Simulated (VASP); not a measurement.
Level of theory: PBE GGA, VASP's PBE PAW potentials (set 64) (plane waves; VASP).

The input files of a VASP run:

**POSCAR**
```
Be2C
1
    0.0000000000     2.1700000000     2.1700000000
    2.1700000000     0.0000000000     2.1700000000
    2.1700000000     2.1700000000     0.0000000000
Be C
2 1
Direct
  0.2500000000   0.2500000000   0.2500000000
  0.7500000000   0.7500000000   0.7500000000
  0.0000000000   0.0000000000   0.0000000000
```

File KPOINTS:
```
Automatic mesh
0
Gamma
8 8 8
0 0 0
```

**INCAR**
```
SYSTEM = Be2C
PREC = Accurate; ENCUT = 520; LREAL = .FALSE.
LASPH = .TRUE.
EDIFF = 1E-6; NELM = 100; ALGO = Normal
ISMEAR = 2; SIGMA = 0.5
GGA = PE
ISIF = 2
LWAVE = .FALSE.; LCHARG = .FALSE.
```

POTCAR, in this order: Be C (PBE.64 set). Program: vasp_std.

What VASP printed:

File OUTCAR:
```
 ion  position               nearest neighbor table
   1  0.250  0.250  0.250-   3 1.88   3 1.88   3 1.88   3 1.88   2 2.17   2 2.17   2 2.17   2 2.17
                             2 2.17   2 2.17
   2  0.750  0.750  0.750-   3 1.88   3 1.88   3 1.88   3 1.88   1 2.17   1 2.17   1 2.17   1 2.17
                             1 2.17   1 2.17
   3  0.000  0.000  0.000-   2 1.88   2 1.88   2 1.88   1 1.88   2 1.88   1 1.88   1 1.88   1 1.88
  LATTYP: Found a face centered cubic cell.
 ALAT       =     4.3400000000
 Subroutine PRICEL returns:
 Original cell was already a primitive cell.
 Subroutine GETGRP returns: Found 48 space group operations
The static configuration has the point symmetry O_h .
The dynamic configuration has the point symmetry O_h .
 Subroutine INISYM returns: Found 48 space group operations
 Subroutine IBZKPT returns following result:
 Found     29 irreducible k-points:

 Following reciprocal coordinates:
            Coordinates               Weight
  0.000000  0.000000  0.000000      1.000000
  0.125000  0.000000  0.000000      8.000000
  0.250000  0.000000  0.000000      8.000000
  0.375000  0.000000  0.000000      8.000000
  0.500000  0.000000  0.000000      4.000000
  0.125000  0.125000  0.000000      6.000000
  0.250000  0.125000  0.000000     24.000000
  0.375000  0.125000  0.000000     24.000000
  0.500000  0.125000  0.000000     24.000000
 -0.375000  0.125000  0.000000     24.000000
 -0.250000  0.125000  0.000000     24.000000
 -0.125000  0.125000  0.000000     12.000000
  0.250000  0.250000  0.000000      6.000000
  0.375000  0.250000  0.000000     24.000000
  0.500000  0.250000  0.000000     24.000000
 -0.375000  0.250000  0.000000     24.000000
 -0.250000  0.250000  0.000000     12.000000
  0.375000  0.375000  0.000000      6.000000
  0.500000  0.375000  0.000000     24.000000
 -0.375000  0.375000  0.000000     12.000000
  0.500000  0.500000  0.000000      3.000000
...
```

### OSZICAR
```
       N       E                     dE             d eps       ncg     rms          rms(c)
DAV:   1     0.714580223239E+01    0.71458E+01   -0.40600E+03   464   0.916E+02
DAV:   2    -0.180751680618E+02   -0.25221E+02   -0.24045E+02   728   0.134E+02
DAV:   3    -0.185496893909E+02   -0.47452E+00   -0.46532E+00   560   0.185E+01
DAV:   4    -0.185512622991E+02   -0.15729E-02   -0.15710E-02   768   0.114E+00
DAV:   5    -0.185512630052E+02   -0.70612E-06   -0.70537E-06   552   0.168E-02    0.532E+00
DAV:   6    -0.175179411115E+02    0.10333E+01   -0.41629E+00   512   0.114E+01    0.213E+00
DAV:   7    -0.174634890778E+02    0.54452E-01   -0.14593E-01   624   0.309E+00    0.125E+00
DAV:   8    -0.174543313647E+02    0.91577E-02   -0.98648E-03   488   0.148E+00    0.145E-01
DAV:   9    -0.174543713329E+02   -0.39968E-04   -0.54579E-05   776   0.712E-02    0.114E-01
DAV:  10    -0.174544181906E+02   -0.46858E-04   -0.13164E-04   512   0.102E-01    0.117E-02
DAV:  11    -0.174544146863E+02    0.35043E-05   -0.38059E-05   560   0.347E-02    0.317E-03
DAV:  12    -0.174544144451E+02    0.24125E-06   -0.14860E-06   392   0.101E-02
   1 F= -.17454414E+02 E0= -.17454888E+02  d E =0.189231E-02
```

### OUTCAR
```
------------------------ aborting loop because EDIFF is reached ----------------------------------------
  FORCE on cell =-STRESS in cart. coord.  units (eV):
  Direction    XX          YY          ZZ          XY          YZ          ZX
  --------------------------------------------------------------------------------------
  Total       -0.1553401     -0.1553401     -0.1553401      0.0000000     -0.0000000      0.0000000
  in kB      -12.1782488    -12.1782488    -12.1782488      0.0000000     -0.0000000      0.0000000
  external PRESSURE =     -12.1782488 kB  Pullay stress =       0.0000000 kB
  volume of cell :       20.44
      direct lattice vectors                 reciprocal lattice vectors
     0.000000000  2.170000000  2.170000000    -0.230414747  0.230414747  0.230414747
     2.170000000  0.000000000  2.170000000     0.230414747 -0.230414747  0.230414747
     2.170000000  2.170000000  0.000000000     0.230414747  0.230414747 -0.230414747
  FREE ENERGIE OF THE ION-ELECTRON SYSTEM (eV)
  ---------------------------------------------------
  free  energy   TOTEN  =       -17.4544144451 eV

  energy  without entropy=      -17.4563067533  energy(sigma->0) =      -17.45488752
```
(Selected blocks of OUTCAR.)

The compound is Be2C in the antifluorite structure. The cell was not relaxed at this level. The run is one of a series of settings (ISMEAR = 2, SIGMA = 0.5 against the base run), some of them coarse on purpose.
